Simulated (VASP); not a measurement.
Input:

```
CELL_PARAMETERS angstrom
      3.30934     0.00000     0.00000
     -1.65467     2.86597     0.00000
      0.00000     0.00000    13.06599
ATOMIC_POSITIONS crystal
  Te 0.33333 0.66667 0.38394
  W  0.00000 0.00000 0.23923
  W  0.33333 0.66667 0.75424
  Se 0.00000 0.00000 0.62802
  Se 0.00000 0.00000 0.88064
  Se 0.33333 0.66667 0.11392
```

Level of theory: LDA (Ceperley-Alder, Perdew-Zunger), VASP's LDA PAW potentials (set 64) (plane waves; VASP 6.6.1). Numerical set-up: 400 eV cut-off, 17×17×4 Γ-centred mesh, Gaussian smearing of 0.010 eV, potentials Te W_sv Se.

Question: Give the direction-averaged independent-particle dielectric function (no local fields, no excitons, no spin–orbit coupling; fine structure carries the noise of the k-mesh).

Answer: 
```csv
ħω (eV),ε₁,ε₂
0.00,15.71,0.00
0.30,15.85,0.00
0.70,16.51,0.00
1.10,18.08,0.00
1.50,21.39,1.07
1.90,20.97,7.01
2.30,19.05,11.78
2.70,15.81,18.35
3.00,11.56,17.60
3.40,9.99,15.40
3.80,8.22,17.39
4.20,6.15,15.34
4.60,3.44,15.56
5.00,1.74,17.23
5.40,-0.88,14.14
5.80,-2.96,11.69
6.10,-2.69,9.51
6.50,-2.20,7.89
6.90,-1.40,7.16
7.30,-1.64,6.46
7.70,-1.66,7.75
8.10,-1.87,6.52
8.50,-1.81,5.97
8.90,-1.79,5.27
9.20,-1.91,4.93
9.60,-1.90,5.50
10.00,-2.29,5.06
10.40,-2.52,4.04
10.80,-2.71,3.64
11.20,-2.55,2.97
11.60,-2.21,2.40
12.00,-2.08,2.16
```
ε₂ peaks at 2.8 eV (height 19.7), 3.8 eV (height 17.4), 5.0 eV (height 17.2); ε₁(0) averages 15.71, so the electronic refractive index below the gap tends to √15.71 = 3.96.

The structure comes from a computed database's TeW2Se3 entry (P3m1); how it stands against other phases isn't given here. It was relaxed first, which changed the volume by -15 %.
